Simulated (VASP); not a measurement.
Level of theory: modified Becke-Johnson potential (mBJ), VASP's LDA PAW potentials (set 64) (plane waves; VASP).

VASP ran on this input.

### KPOINTS
```
Automatic mesh
0
Gamma
4 6 6
0 0 0
```

**INCAR**
```
! general
SYSTEM =ZnSe
PREC   =Accurate
ENCUT  =400   ! plane-wave cut-off (eV)
LREAL  =F
LASPH  =T

! electronic loop
EDIFF  =1E-6   ! SCF stop (eV)
NELM   =200
ALGO   =Normal   ! blocked Davidson
LMAXMIX=4   ! l cut-off of mixed one-centre charges
LMIXTAU=T

! smearing
ISMEAR =0   ! Gaussian
SIGMA  =0.05   ! width (eV)

! functional
METAGGA=MBJ

! ions
ISIF   =0

! output
LWAVE  =F
LCHARG =F
LORBIT =11   ! lm-projected
```

File POSCAR:
```
ZnSe
1.0
  5.7287066360   0.0000000000   0.0000000000
  0.0000000000   4.0613944007   0.0000000000
  0.0000000000   0.0000000000   3.8656980581
Zn Se
2 2
Cart
  5.7057763763   0.0000000000   0.0000000000
  2.8414230583   2.0306972004   1.9328490291
  1.4551069187   0.0000000000   1.9328490291
  4.3194602367   2.0306972004   0.0000000000
```

### KPOINTS_OPT
```
k-points along high-symmetry lines
15
Line-mode
Reciprocal
  0.000000   0.000000   0.000000 ! GAMMA
  0.500000   0.500000   0.000000 ! S

  0.000000   0.000000   0.000000 ! GAMMA
  0.000000   0.000000   0.500000 ! Z

  0.000000   0.000000   0.000000 ! GAMMA
  0.500000   0.000000   0.000000 ! X

  0.000000   0.000000   0.000000 ! GAMMA
  0.000000   0.500000   0.000000 ! Y

  0.000000   0.000000   0.000000 ! GAMMA
  0.500000   0.000000   0.500000 ! U

  0.000000   0.000000   0.000000 ! GAMMA
  0.000000   0.500000   0.500000 ! T

  0.500000   0.500000   0.000000 ! S
  0.500000   0.500000   0.500000 ! R

  0.000000   0.000000   0.500000 ! Z
  0.500000   0.500000   0.500000 ! R
```

POTCAR, in this order: Zn Se (LDA.64 set). Program: vasp_std. Read from the step before: WAVECAR.

Output

OSZICAR:
```
       N       E                     dE             d eps       ncg     rms          rms(c)
DAV:   1    -0.910147238962E+02   -0.91015E+02   -0.57721E+00  2438   0.371E+01    0.543E+00
DAV:   2    -0.911102475357E+02   -0.95524E-01   -0.35512E+00  2112   0.186E+01    0.103E+01
DAV:   3    -0.912556958575E+02   -0.14545E+00   -0.20129E-01  2394   0.419E+00    0.111E+01
DAV:   4    -0.910320296053E+02    0.22367E+00   -0.53173E-01  2112   0.551E+00    0.879E+00
DAV:   5    -0.893359939320E+02    0.16960E+01   -0.51250E-01  2112   0.595E+00    0.366E+00
DAV:   6    -0.893280583674E+02    0.79356E-02   -0.41382E-01  2112   0.496E+00    0.375E+00
DAV:   7    -0.889799841710E+02    0.34807E+00   -0.88610E-02  2112   0.219E+00    0.278E+00
DAV:   8    -0.885079279500E+02    0.47206E+00   -0.39917E-02  2124   0.124E+00    0.131E+00
DAV:   9    -0.884874106563E+02    0.20517E-01   -0.28839E-02  2166   0.192E+00    0.848E-01
DAV:  10    -0.884257597193E+02    0.61651E-01   -0.12354E-02  2124   0.133E+00    0.879E-01
DAV:  11    -0.883591098308E+02    0.66650E-01   -0.86797E-04  2400   0.257E-01    0.542E-01
DAV:  12    -0.883421983805E+02    0.16911E-01   -0.52490E-04  2142   0.272E-01    0.502E-01
DAV:  13    -0.882794000411E+02    0.62798E-01   -0.31645E-04  2394   0.121E-01    0.327E-01
DAV:  14    -0.882262723266E+02    0.53128E-01   -0.17802E-04  2118   0.100E-01    0.146E-01
DAV:  15    -0.881963651485E+02    0.29907E-01   -0.89014E-05  2352   0.882E-02    0.397E-02
DAV:  16    -0.881984052148E+02   -0.20401E-02   -0.63517E-05  2124   0.741E-02    0.774E-02
DAV:  17    -0.881913285325E+02    0.70767E-02   -0.50108E-06  2514   0.230E-02    0.437E-02
DAV:  18    -0.881873958181E+02    0.39327E-02   -0.33439E-06  2238   0.134E-02    0.325E-02
DAV:  19    -0.881824762985E+02    0.49195E-02   -0.16247E-06  1356   0.211E-02    0.107E-02
DAV:  20    -0.881822781283E+02    0.19817E-03   -0.81932E-07  1368   0.738E-03    0.715E-03
DAV:  21    -0.881817596837E+02    0.51844E-03   -0.12618E-07  1086   0.292E-03    0.355E-03
DAV:  22    -0.881812698540E+02    0.48983E-03   -0.29378E-08  1080   0.182E-03    0.188E-03
DAV:  23    -0.881805993640E+02    0.67049E-03   -0.35974E-08  1092   0.178E-03    0.247E-04
DAV:  24    -0.881805719291E+02    0.27435E-04   -0.95780E-09  1080   0.113E-03    0.242E-04
DAV:  25    -0.881805394633E+02    0.32466E-04   -0.24210E-09  1092   0.751E-04    0.189E-04
DAV:  26    -0.881805097944E+02    0.29669E-04   -0.59366E-10  1080   0.277E-04    0.152E-04
DAV:  27    -0.881805600851E+02   -0.50291E-04   -0.33639E-10  1092   0.205E-04    0.117E-04
DAV:  28    -0.881805492464E+02    0.10839E-04   -0.18663E-10  1080   0.150E-04    0.218E-05
DAV:  29    -0.881805492705E+02   -0.24083E-07   -0.28009E-11  1080   0.600E-05
   1 F= -.88180549E+02 E0= -.88180549E+02  d E =-.150913E-11
       N       E                     dE             ncg
       N       E                     dE             ncg
       N       E                     dE             ncg
```

### OUTCAR
```
------------------------ aborting loop because EDIFF is reached ----------------------------------------
  volume of cell :       89.94
      direct lattice vectors                 reciprocal lattice vectors
     5.728706636  0.000000000  0.000000000     0.174559471  0.000000000  0.000000000
     0.000000000  4.061394401  0.000000000     0.000000000  0.246220855  0.000000000
     0.000000000  0.000000000  3.865698058     0.000000000  0.000000000  0.258685491
  FREE ENERGIE OF THE ION-ELECTRON SYSTEM (eV)
  ---------------------------------------------------
  free  energy   TOTEN  =       -88.1805492705 eV

  energy  without entropy=      -88.1805492705  energy(sigma->0) =      -88.18054927

     CMBJ =    1.0000

     CMBJA=   -0.0120

     CMBJB=    1.0230

     CMBJE=    0.5000

    CMBJ =    1.2788

 total charge

# of ion       s       p       d       tot
------------------------------------------
    1        0.428   0.395   9.801  10.624
    2        0.428   0.395   9.801  10.624
    3        1.550   2.701   0.030   4.281
    4        1.550   2.701   0.030   4.281
--------------------------------------------------
tot          3.956   6.193  19.661  29.811
```
(Selected blocks of OUTCAR.)

OUTCAR:
```
 val. band max:        2.3241305733   @ k =   0.0000   0.0000   0.0000

 cond. band min:       4.9242315934   @ k =   0.0000   0.0000   0.0000


 Fermi energy:         2.5402415151

 k-point     1 :       0.0000    0.0000    0.0000
  band No.  band energies     occupation
      1     -10.9145      2.00000
      2      -9.9516      2.00000
      3      -4.1203      2.00000
      4      -4.1201      2.00000
      5      -4.1030      2.00000
      6      -3.9804      2.00000
      7      -3.8695      2.00000
      8      -3.8415      2.00000
      9      -3.6671      2.00000
     10      -3.6629      2.00000
     11      -3.6187      2.00000
     12      -3.5295      2.00000
     13      -2.2094      2.00000
     14      -0.0421      2.00000
     15       0.4689      2.00000
     16       2.0230      2.00000
     17       2.0724      2.00000
     18       2.3241      2.00000
     19       4.9242      0.00000
     20       5.9518      0.00000
     21       6.8708      0.00000
     22       8.5246      0.00000

 k-point     2 :       0.2500    0.0000    0.0000
  band No.  band energies     occupation
      1     -10.7908      2.00000
      2     -10.1135      2.00000
      3      -4.1174      2.00000
      4      -4.0874      2.00000
      5      -4.0745      2.00000
      6      -4.0152      2.00000
      7      -3.9106      2.00000
      8      -3.8922      2.00000
      9      -3.6787      2.00000
     10      -3.6565      2.00000
     11      -3.6492      2.00000
     12      -3.6252      2.00000
     13      -1.6199      2.00000
     14       0.2077      2.00000
     15       0.6972      2.00000
     16       1.1083      2.00000
     17       1.6344      2.00000
     18       1.9865      2.00000
     19       6.0022      0.00000
     20       6.2371      0.00000
     21       7.1165      0.00000
     22       8.2206      0.00000

 k-point     3 :       0.5000    0.0000    0.0000
  band No.  band energies     occupation
      1     -10.4711      2.00000
...
```

mBJ is a potential without an energy functional, so only the levels count.

The compound is ZnSe in the zinc blende structure. This cell is a film held at an in-plane strain of +3 % and +3 %.
